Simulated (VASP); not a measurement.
VASP runs on NiGe (space group Pnma) share one base input (LDA (Ceperley-Alder, Perdew-Zunger), plane waves, VASP's LDA PAW potentials (set 64)) and change the settings named in each case.

File KPOINTS:
```
Automatic mesh
0
Gamma
3 5 3
0.5 0.5 0.5
```

### POSCAR
```
NiGe
1
    5.3296500000     0.0000000000     0.0000000000
    0.0000000000     3.4509200000     0.0000000000
    0.0000000000     0.0000000000     5.7707300000
Ni Ge
4 4
Direct
  0.5055400000   0.2500000000   0.6907300000
  0.4944600000   0.7500000000   0.3092700000
  0.9944600000   0.7500000000   0.1907300000
  0.0055400000   0.2500000000   0.8092700000
  0.6896600000   0.2500000000   0.0869800000
  0.3103400000   0.7500000000   0.9130200000
  0.8103400000   0.7500000000   0.5869800000
  0.1896600000   0.2500000000   0.4130200000
```

INCAR:
```
SYSTEM = NiGe
PREC = Accurate
ENCUT = 300
EDIFF = 1E-6
NELM = 100
ALGO = Normal
LREAL = .FALSE.
LASPH = .TRUE.
ISMEAR = -1
SIGMA = 0.05
LMAXMIX = 4
LWAVE = .FALSE.
LCHARG = .FALSE.
ISIF = 2
```

POTCAR, in this order: Ni Ge_d (LDA.64 set). Program: vasp_std.

| change | E(σ→0) (eV/atom) | pressure (GPa) | largest force (eV/Å) | −TS (eV) |
|---|---|---|---|---|
| base run | -6.2809 | -7.35 | 0.104 | -0.0239 |
| ISPIN = 2, another spin-polarised start | -6.2809 | -7.41 | 0.104 | -0.0239 |
| ISPIN = 2, another spin-polarised start | -6.2809 | -7.33 | 0.104 | -0.0239 |
| ISPIN = 2, another spin-polarised start | -6.2809 | -7.32 | 0.105 | -0.0239 |
| ISPIN = 2, another spin-polarised start | -6.2809 | -7.27 | 0.104 | -0.0239 |
| ISPIN = 2, another spin-polarised start | -6.2809 | -7.33 | 0.104 | -0.0239 |
| ISPIN = 2, another spin-polarised start | -6.2809 | -7.33 | 0.104 | -0.0239 |
| ISPIN = 2, another spin-polarised start | -6.2809 | -7.32 | 0.104 | -0.0239 |
| ISPIN = 2, another spin-polarised start | -6.2809 | -7.39 | 0.105 | -0.0239 |
| GGA_COMPAT = .FALSE., LNONCOLLINEAR = .TRUE., another spin-polarised start, program vasp_ncl | -6.2809 | -7.35 | 0.105 | -0.0239 |
| KPOINTS 1×1×1 Γ-centred mesh shifted by (0.5, 0.5, 0.5) | -7.0380 | -14.60 | 0.519 | 0.0000 |
| KPOINTS 1×2×1 Γ-centred mesh shifted by (0.5, 0.5, 0.5) | -5.7967 | -2.14 | 0.400 | -0.0016 |
| KPOINTS 2×3×2 Γ-centred mesh shifted by (0.5, 0.5, 0.5) | -6.2900 | -7.37 | 0.133 | -0.0012 |

Energies of different potentials or functionals have different zeros. At this cut-off the stress carries a Pulay error, which pulls relaxed volumes low.

The structure comes from a computed database's NiGe entry; how it stands against other phases isn't given here. The cell was not relaxed at this level, forces remain on its atoms, and it may have been scaled. The base run is not spin-polarised. The spin-polarised and non-collinear starts all end at its energy, so none found a lower magnetic state, and the small scatter of their pressures is numerical. The 1×1×1 and 1×2×1 meshes are far too coarse for this metal: their values are dominated by sampling errors and aren't properties of NiGe. No mesh denser than 3×5×3 was run, so the base run's own convergence is untested.
